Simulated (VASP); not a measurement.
Input:

Space group Cmcm (No. 63); a = 4.195 Å, b = 10.378 Å, c = 3.791 Å, α = 90.00°, β = 90.00°, γ = 90.00°

| atom | site | symmetry | x | y | z |
|---|---|---|---|---|---|
| Ho | 4c | m2m | 0.0000 | 0.1402 | 0.2500 |
| Si | 4c | m2m | 0.0000 | 0.4232 | 0.2500 |
(The calculation used a cell of 4 atoms; values per cell refer to that cell.)

Level of theory: PBEsol GGA, VASP's PBE PAW potentials (set 64) (plane waves; VASP). Run with 480 eV cut-off, 8×8×8 Γ-centred mesh, first-order Methfessel-Paxton smearing of 0.10 eV, potentials Ho_3 Si.

The 4f electrons are frozen in the core of the lanthanide potential, so 4f levels and their magnetism are missing.

Each relaxation starts from this cell; other phases were not tried.

Q: The cell is relaxed at 1 GPa. What happens?

A: The volume per atom goes from 20.63 to 20.41 Å³ (-1.1 %), and the cell becomes a = 4.1915 Å, b = 10.3525 Å, c = 3.7633 Å, α = 90.00°, β = 90.00°, γ = 90.00°, space group Cmcm. The starting cell wasn't fully relaxed at zero pressure: it was under about 0.54 GPa of tension along c and 0.17 GPa of compression along a. Part of the shortening along c is therefore relief of that stress, and the uneven changes of the axes don't show the response to pressure alone.

Failed runs are left out, and for metals the shear rows, which the mesh's noise covers.

The structure comes from a computed database's HoSi entry (Cmcm); how it stands against other phases isn't given here.
